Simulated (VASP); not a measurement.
# Al7SiCN7 (P1) in VASP: single point with PBEsol

Aim: the single point of Al7SiCN7 with PBEsol.

All numbers are computed with VASP 6.6.1; they aren't measurements. Logs are shortened: lines on timing, memory, paths and dates and some standing lists are left out, and cuts for length are marked.

## 1. The cell of the first run

The typed cell holds 96 atoms: a = 9.328 Å, b = 10.771 Å, c = 9.982 Å, α = 90.00°, β = 90.00°, γ = 90.00°.

## 2. Single point, PBEsol

INCAR reads:

```
ALGO = Normal
EDIFF = 1E-6
ENCUT = 520
GGA = PS
ISIF = 2
ISMEAR = -1
ISYM = 0
LASPH = True
LCHARG = False
LREAL = Auto
LWAVE = False
NBANDS = 246
NELM = 60
PREC = Accurate
SIGMA = 0.05
```

KPOINTS reads:

```
Automatic mesh
0
Gamma
  1 1 1
  0.25 0.25 0.25
```

POSCAR reads:

```
Al7SiCN7
1.0
    9.3278400000      0.0000000000      0.0000000000
    0.0000000000     10.7708620000      0.0000000000
    0.0000000000      0.0000000000      9.9824270000
Al Si N C
42 6 42 6
Direct
    0.1651320000      0.0839410000      0.2458420000
    0.1663450000      0.0866540000      0.7462300000
    0.9998510000      0.3335920000      0.7482630000
    0.4986180000      0.0857760000      0.2459660000
    0.4966860000      0.0832290000      0.7506120000
    0.3334600000      0.3300000000      0.2488700000
    0.3347140000      0.3329920000      0.7469120000
    0.1702850000      0.5851170000      0.2483210000
    0.1661120000      0.5799100000      0.7467480000
    0.0024840000      0.8329100000      0.2458540000
    0.0003000000      0.8312460000      0.7469110000
    0.8386370000      0.0832990000      0.2488050000
    0.8334890000      0.0784800000      0.7463300000
    0.6648080000      0.3322360000      0.7524990000
    0.5006400000      0.5840630000      0.2490410000
    0.3327960000      0.8355650000      0.2526160000
    0.3355290000      0.8327210000      0.7522550000
    0.8316950000      0.5835270000      0.2489980000
    0.8359100000      0.5822500000      0.7513140000
    0.6693180000      0.8351700000      0.2511240000
    0.6627110000      0.8313600000      0.7485270000
    0.0035380000      0.1686570000      0.4979420000
    0.9991080000      0.1656870000      0.9962250000
    0.3324030000      0.1654340000      0.4990070000
    0.1693540000      0.4144260000      0.4969750000
    0.1708330000      0.4199030000      0.9988460000
    0.9991080000      0.6654560000      0.5010300000
    0.0025000000      0.6668230000      0.0014130000
    0.6692160000      0.1666050000      0.5003910000
    0.5000900000      0.4170620000      0.5022800000
    0.5005030000      0.4177210000      0.9968100000
    0.3349880000      0.6643840000      0.9975300000
    0.1679980000      0.9157960000      0.4973150000
    0.1652850000      0.9191750000      0.0016800000
    0.8324030000      0.4184020000      0.5005710000
    0.8334670000      0.4165000000      0.9998330000
    0.6663180000      0.6675010000      0.4995590000
    0.6673960000      0.6696960000      0.0004170000
    0.4999220000      0.9191720000      0.4964540000
    0.5001160000      0.9196880000      0.9993180000
    0.8364600000      0.9143750000      0.5001250000
    0.8338640000      0.9202130000      0.9984900000
    0.9998790000      0.3322990000      0.2482780000
    0.6635070000      0.3345550000      0.2521650000
    0.4986090000      0.5841070000      0.7435800000
    0.3353550000      0.1674970000      0.9982300000
    0.6682440000      0.1659960000      0.9972940000
    0.3340680000      0.6667550000      0.4996570000
    0.9998370000      0.1646730000      0.1887190000
    0.0040760000      0.1671110000      0.6913100000
    0.3321840000      0.1668640000      0.1867830000
    0.3330770000      0.1633970000      0.6862170000
    0.1652800000      0.4165940000      0.1867780000
    0.1644960000      0.4120020000      0.6861410000
    0.0021440000      0.6707000000      0.1898170000
    0.0015730000      0.6673520000      0.6911300000
    0.6643260000      0.1669910000      0.1870360000
    0.5026960000      0.4140430000      0.1918420000
    0.5039120000      0.4124710000      0.6893550000
    0.3311440000      0.6658700000      0.6890610000
    0.1663110000      0.9172330000      0.1853380000
    0.1662140000      0.9164880000      0.6885510000
    0.8334000000      0.4172930000      0.1842750000
    0.8305800000      0.4154070000      0.6907720000
    0.6681100000      0.6666470000      0.1905670000
    0.6695710000      0.6657720000      0.6888900000
    0.4994590000      0.9200280000      0.1903130000
    0.5023010000      0.9137910000      0.6884570000
    0.8336390000      0.9155170000      0.1895210000
    0.8322400000      0.9189020000      0.6892140000
    0.1621950000      0.0825220000      0.4364690000
    0.1666810000      0.0832230000      0.9376910000
    0.9979490000      0.3363510000      0.4354880000
    0.0005920000      0.3308020000      0.9390340000
    0.5052910000      0.0856560000      0.4414760000
    0.5024420000      0.0847610000      0.9373750000
    0.3365090000      0.3301490000      0.4409630000
    0.3348330000      0.3341880000      0.9365780000
    0.1678510000      0.5851800000      0.4381930000
    0.1667460000      0.5819550000      0.9427180000
    0.9985910000      0.8323200000      0.4385680000
    0.8328080000      0.0843350000      0.9376370000
    0.6637150000      0.3337330000      0.4373670000
    0.5008270000      0.5842600000      0.9373560000
    0.3360650000      0.8337920000      0.4417760000
    0.3301310000      0.8339230000      0.9363220000
    0.8341060000      0.5837160000      0.4423480000
    0.8325110000      0.5834600000      0.9397090000
    0.6654610000      0.8355820000      0.4364310000
    0.6666320000      0.8340550000      0.9371140000
    0.6657990000      0.1665330000      0.6881430000
    0.3318760000      0.6666820000      0.1869350000
    0.9988380000      0.8291620000      0.9384450000
    0.8339020000      0.0856070000      0.4408610000
    0.6695220000      0.3314240000      0.9391440000
    0.4986280000      0.5783000000      0.4368600000
```

Potentials or basis: VASP PAW PBE potentials, release 64 (Al, Si, N, C).

Launch:

```
cat potpaw_PBE.64/Al/POTCAR potpaw_PBE.64/Si/POTCAR potpaw_PBE.64/N/POTCAR potpaw_PBE.64/C/POTCAR > POTCAR
mpirun -np 1 vasp_std > vasp.out
```

OUTCAR:

```text
EDIFF = 1E-6
   ENCUT = 520
   GGA = PS
   ISIF = 2
   ISMEAR = -1
   ISYM = 0
   LASPH = True
   LREAL = Auto
   NELM = 60
   PREC = Accurate

 ion  position               nearest neighbor table
   1  0.165  0.084  0.246-  49 1.86  51 1.89  61 1.89  71 1.90  34 3.01  12 3.05  23 3.06  22 3.07
                            46 3.07   6 3.08  43 3.09  33 3.10  24 3.10  16 3.10  10 3.10   4 3.11
   2  0.166  0.087  0.746-  50 1.83  52 1.86  72 1.91  62 1.92  24 3.03  22 3.04  23 3.06   3 3.08
                             5 3.08   7 3.08  33 3.09  46 3.09  13 3.11  34 3.12  11 3.16  17 3.16
   3  1.000  0.334  0.748-  54 1.86  50 1.88  64 1.90  74 1.90  35 3.06  23 3.07  22 3.07   9 3.07
                             2 3.08  19 3.08  36 3.08  25 3.09  26 3.11   7 3.12  14 3.13  13 3.16
   4  0.499  0.086  0.246-  67 1.87  57 1.87  51 1.88  75 1.95  46 3.03  40 3.04   6 3.05  47 3.07
                            39 3.08  24 3.09  44 3.09  16 3.11   1 3.11  29 3.12  20 3.13  12 3.17
   5  0.497  0.083  0.751-  76 1.87  52 1.87  91 1.92  68 1.93  46 3.03  40 3.04  47 3.07  24 3.07
                             2 3.08   7 3.09  17 3.09  39 3.09  29 3.10  14 3.11  21 3.12  13 3.14
   6  0.333  0.330  0.249-  51 1.86  58 1.91  77 1.92  53 1.93   4 3.05  25 3.05  46 3.05  24 3.06
                            26 3.08  44 3.08   1 3.08  31 3.11  43 3.11  30 3.11   8 3.14  15 3.15
   7  0.335  0.333  0.747-  59 1.89  78 1.89  54 1.90  52 1.92  30 3.03  25 3.06  24 3.06  31 3.07
                            46 3.08  14 3.08   2 3.08   5 3.09  26 3.09   9 3.09  45 3.11   3 3.12
   8  0.170  0.585  0.248-  92 1.85  79 1.90  55 1.91  53 1.92  28 3.05  32 3.06  26 3.06  48 3.07
                            15 3.08  25 3.09  10 3.09  16 3.09  27 3.11   6 3.14  43 3.15  18 3.16
   9  0.166  0.580  0.747-  56 1.88  60 1.89  54 1.91  80 1.96  27 3.05  26 3.05  25 3.07  48 3.07
[... 125 lines left out ...]
  95  0.670  0.331  0.939-  14 1.86  47 1.87  36 1.88  31 1.92
  96  0.499  0.578  0.437-  30 1.86  15 1.88  48 1.91  37 1.94

IMPORTANT INFORMATION: All symmetrisations will be switched off!
NOSYMM: (Re-)initialisation of all symmetry stuff for point group C_1.

----------------------------------------------------------------------------------------

                                     Primitive cell

  volume of cell :    1002.9232

  direct lattice vectors                    reciprocal lattice vectors
     9.327840000  0.000000000  0.000000000     0.107205956  0.000000000  0.000000000
     0.000000000 10.770862000  0.000000000     0.000000000  0.092843080  0.000000000
     0.000000000  0.000000000  9.982427000     0.000000000  0.000000000  0.100176039

  length of vectors
     9.327840000 10.770862000  9.982427000     0.107205956  0.092843080  0.100176039

  position of ions in fractional coordinates (direct lattice)
     0.165132000  0.083941000  0.245842000
     0.166345000  0.086654000  0.746230000
     0.999851000  0.333592000  0.748263000
     0.498618000  0.085776000  0.245966000
     0.496686000  0.083229000  0.750612000
     0.333460000  0.330000000  0.248870000
[... 88 lines left out ...]
     0.669522000  0.331424000  0.939144000
     0.498628000  0.578300000  0.436860000

  ion indices of the primitive-cell ions
   primitive index   ion index
                 1           1
                 2           2
                 3           3
                 4           4
                 5           5
                 6           6
[... 88 lines left out ...]
                95          95
                96          96

----------------------------------------------------------------------------------------

 KPOINTS: Automatic mesh

Automatic generation of k-mesh.
 Grid dimensions read from file:
[... 31 lines left out ...]
   ions per type =              42   6  42   6
   NGX,Y,Z   is equivalent  to a cutoff of  12.48, 12.35, 13.32 a.u.
   NGXF,Y,Z  is equivalent  to a cutoff of  24.95, 24.70, 26.65 a.u.
 SYSTEM =  unknown system
   PREC   = accura    normal or accurate (medium, high low for compatibility)
   ISTART =      0    job   : 0-new  1-cont  2-samecut
   ICHARG =      2    charge: 1-file 2-atom 10-const
   ISPIN  =      1    spin polarized calculation?
   LNONCOLLINEAR =      F non collinear calculations
   LSORBIT =      F    spin-orbit coupling
   LASPH  =      T    aspherical Exc in radial PAW
   ENCUT  =  520.0 eV  38.22 Ry    6.18 a.u.  17.34 20.03 18.56*2*pi/ulx,y,z
   NELM   =     60;   NELMIN=  2; NELMDL= -5     # of ELM steps
   EDIFF  = 0.1E-05   stopping-criterion for ELM
   LREAL  =      T    real-space projection
   EDIFFG = 0.1E-04   stopping-criterion for IOM
   NSW    =      0    number of steps for IOM
   IBRION =     -1    ionic relax: 0-MD 1-quasi-New 2-CG
   NFREE  =      0    steps in history (QN), initial steepest desc. (CG)
   ISIF   =      2    stress and relaxation
   ISYM   =      0    0-nonsym 1-usesym 2-fastsym
   POTIM  = 0.5000    time-step for ionic-motion
   TEBEG  =    0.0;   TEEND  =   0.0 temperature during run
   PSTRESS=    0.0 pullay stress
   NELECT =     384.0000    total number of electrons
   NUPDOWN=      -1.0000    fix difference up-down
   EMIN   =  10.00;   EMAX   =-10.00  energy-range for DOS
   EFERMI =   0.00;   METHOD = LEGACY
   ISMEAR =    -1;   SIGMA  =   0.05  broadening in eV -4-tet -1-fermi 0-gaus
   EFERMI_NEDOS =   21; number of points for ismear=-14 and -15
   IALGO  =     38    algorithm
   IMIX   =      4    mixing-type and parameters
     AMIX     =   0.40;   BMIX     =  1.00
     AMIX_MAG =   1.60;   BMIX_MAG =  1.00
  volume/ion in A,a.u.               =      10.45        70.50
  Fermi-wavevector in a.u.,A,eV,Ry     =   1.188765  2.246440 19.227239  1.413162
  Thomas-Fermi vector in A             =   2.324887
   LORBIT       =      0    0 simple, 1 ext, 2 COOP (PROOUT), +10 PAW based schemes
   GGA     = PS    functional components
   LHFCALC =     F    Hartree Fock is set to
   AEXX    =    0.0000 exact exchange contribution
   IVDW    =     0    specifies the selected vdW correction
   LEPSILON=     F    determine dielectric tensor
   LRPA    =     F    only Hartree local field effects (RPA)
 non-spin polarized calculation
  energy-cutoff  :      520.00
  volume of cell :     1002.92
 maximum number of plane-waves:     27007
 NGX is ok and might be reduce to    70
   NGX = 35   NGY = 41   NGZ = 37

 number of electron     384.0000007 magnetization

 Free energy of the ion-electron system (eV)
  ---------------------------------------------------
  ext. energy  EPLUGINS =         0.00000000
  ---------------------------------------------------
  free energy    TOTEN  =      -737.61570789 eV

  energy without entropy =     -737.61570788  energy(sigma->0) =     -737.61570789

 E-fermi :   9.1148     XC(G=0): -11.1638

 val. band max:        8.1299927499   @ k =   0.2500   0.2500   0.2500
 cond. band min:      10.0719138291   @ k =   0.2500   0.2500   0.2500
 fundamental gap:      1.9419210792
 Fermi energy:         9.1148129592

 k-point     1 :       0.2500    0.2500    0.2500
  band No.  band energies     occupation
      1      -9.9889      2.00000
      2      -9.6743      2.00000
      3      -9.5493      2.00000
      4      -9.0980      2.00000
      5      -8.8601      2.00000
      6      -8.7325      2.00000
[... 817 lines left out ...]
    203      11.1942      0.00000
    204      11.2766      0.00000
 [bands above 204 left out]

------------------------ aborting loop because EDIFF is reached ----------------------------------------

  FORCE on cell =-STRESS in cart. coord.  units (eV):
  Direction    XX          YY          ZZ          XY          YZ          ZX
  --------------------------------------------------------------------------------------
  -------------------------------------------------------------------------------------
  Total        4.9879164      4.5536339     15.0428597     -0.8544832     -1.0373552     -0.3369539
  in kB        7.9682335      7.2744640     24.0310803     -1.3650433     -1.6571827     -0.5382864
  external PRESSURE =      13.0912593 kB  Pullay stress =       0.0000000 kB

 VOLUME and BASIS-vectors are now :
 -----------------------------------------------------------------------------
  energy-cutoff  :      520.00
  volume of cell :     1002.92
      direct lattice vectors                 reciprocal lattice vectors
     9.327840000  0.000000000  0.000000000     0.107205956  0.000000000  0.000000000
     0.000000000 10.770862000  0.000000000     0.000000000  0.092843080  0.000000000
     0.000000000  0.000000000  9.982427000     0.000000000  0.000000000  0.100176039

 POSITION                                       TOTAL-FORCE (eV/Angst)
 -----------------------------------------------------------------------------------
      1.54032      0.90412      2.45410        -0.145239     -1.531385      1.024788
      1.55164      0.93334      7.44919        -0.063476     -1.246508     -0.591450
      9.32645      3.59307      7.46948        -1.014756     -0.750939      0.362283
      4.65103      0.92388      2.45534         0.501120     -1.408967      1.915576
      4.63301      0.89645      7.49293         1.570599      0.031376     -2.350165
      3.11046      3.55438      2.48433         0.228616      1.233351      1.003672
[... 88 lines left out ...]
      6.24519      3.56972      9.37494        -0.906895     -1.622039      2.520828
      4.65112      6.22879      4.36092        -1.564214      2.089831      2.679841
 -----------------------------------------------------------------------------------
    total drift:                               -0.002067      0.012531      0.026343

  FREE ENERGIE OF THE ION-ELECTRON SYSTEM (eV)
  ---------------------------------------------------
  free  energy   TOTEN  =      -737.6157078932 eV

  energy  without entropy=     -737.6157078828  energy(sigma->0) =     -737.61570789
```

Run time: 56 min. Hardware: 1 thread of AMD EPYC 7R43 (Zen 3), shared host; peak memory 1.2 GiB.

What came out:

- Free energy: -737.6157 eV
- Pressure: 1.3 GPa
- Largest force: 3.886 eV/Å
- Band gap on the k mesh: 1.94 eV

Forces on the atoms (eV/Å):
```
Al  -0.145 -1.531  1.025
Al  -0.063 -1.247 -0.591
Al  -1.015 -0.751  0.362
Al   0.501 -1.409  1.916
Al   1.571  0.031 -2.350
Al   0.229  1.233  1.004
Al  -0.194 -1.025 -0.786
Al  -0.594  0.992 -0.315
Al  -1.345  0.011  1.112
Al  -0.533  0.402 -0.052
Al  -0.381  1.014  0.889
Al  -1.058 -1.543  1.849
Al  -0.518  1.382 -1.295
Al   1.278 -1.455 -0.710
Al  -0.570  0.962 -0.462
Al   0.091 -0.924 -1.355
Al  -0.750  1.630 -0.301
Al   0.799  1.759  0.350
Al   0.354 -0.224  0.290
Al  -0.232 -0.049 -0.302
Al   1.473  1.359  0.113
Al  -1.600 -1.277  0.651
Al  -0.178  0.548 -0.395
Al   0.534 -0.862 -0.138
Al   0.288  0.554  0.012
Al  -1.462 -0.395 -0.765
Al  -0.028  0.765 -0.267
Al  -0.460  0.430 -0.155
Al   0.355 -0.684  0.575
Al  -0.149 -0.584 -0.542
Al   1.212 -0.245  0.316
Al  -1.003  1.473  0.781
Al  -1.158  0.292  0.565
Al  -0.578 -2.243 -1.131
Al  -0.574 -0.025  0.654
Al   0.262  0.350 -2.041
Al  -0.206  0.406 -1.052
Al   0.823  0.225  0.121
Al   1.331  0.284  0.610
Al  -0.369 -2.296  0.151
Al  -0.731  1.431 -0.236
Al   0.657 -1.944 -0.042
Si   0.199 -0.234  0.138
Si  -0.201 -0.293 -0.176
Si   1.433 -0.760  0.276
Si  -0.747  0.077 -0.429
Si   0.871  2.027 -1.462
Si   1.022 -0.601 -2.179
N    0.609  3.445 -0.664
N    0.194  0.540  0.150
N    0.024  0.369 -2.537
N   -0.552  0.885  1.038
N   -1.728 -1.994  1.442
N    0.911  0.750  0.061
N   -0.775 -2.386  0.870
N    0.159 -1.268 -1.046
N    0.360  1.855 -1.360
N    1.125 -1.384 -0.035
N   -1.599  3.394  0.922
N    1.663 -1.006 -0.877
N    0.617  1.463  1.647
N    0.894  0.131 -0.624
N    0.424 -2.269  3.126
N    0.860  0.891 -0.774
N    0.282 -0.309 -0.526
N   -2.297 -1.104  1.092
N    0.212  0.621 -0.299
N   -1.250 -0.220  0.113
N   -0.264  0.817 -0.423
N   -0.020 -2.333 -0.060
N    1.866  0.483 -0.453
N    2.771  2.044  1.142
N    0.864  0.519 -2.296
N    0.919  0.658  0.677
N   -2.275 -0.016 -1.795
N   -1.309  1.393  2.619
N   -0.844 -0.081 -0.652
N   -0.323 -2.219  1.249
N    1.010  0.200  1.777
N    0.654 -0.943 -1.765
N    1.145 -0.897 -0.067
N   -1.718  0.804  1.788
N    0.521  0.654 -2.856
N   -0.142 -0.224 -3.069
N   -0.781 -1.624  1.003
N    1.342  0.490  0.282
N    0.061 -0.492 -0.565
N    0.002 -0.552  0.419
N    0.054 -0.898  0.919
N   -1.069  0.484  0.467
C   -0.744  0.083  1.327
C    0.916  0.091  0.086
C    0.277  1.647  0.221
C    0.990  0.004 -1.124
C   -0.907 -1.622  2.521
C   -1.564  2.090  2.680
```

Caveat: the k points lie up to 0.67 Å⁻¹ apart; the PAW data sets were made with another functional, which shifts forces and pressure a little; a shifted mesh leaves out Γ, where band edges can lie. A k mesh can miss the band edges.
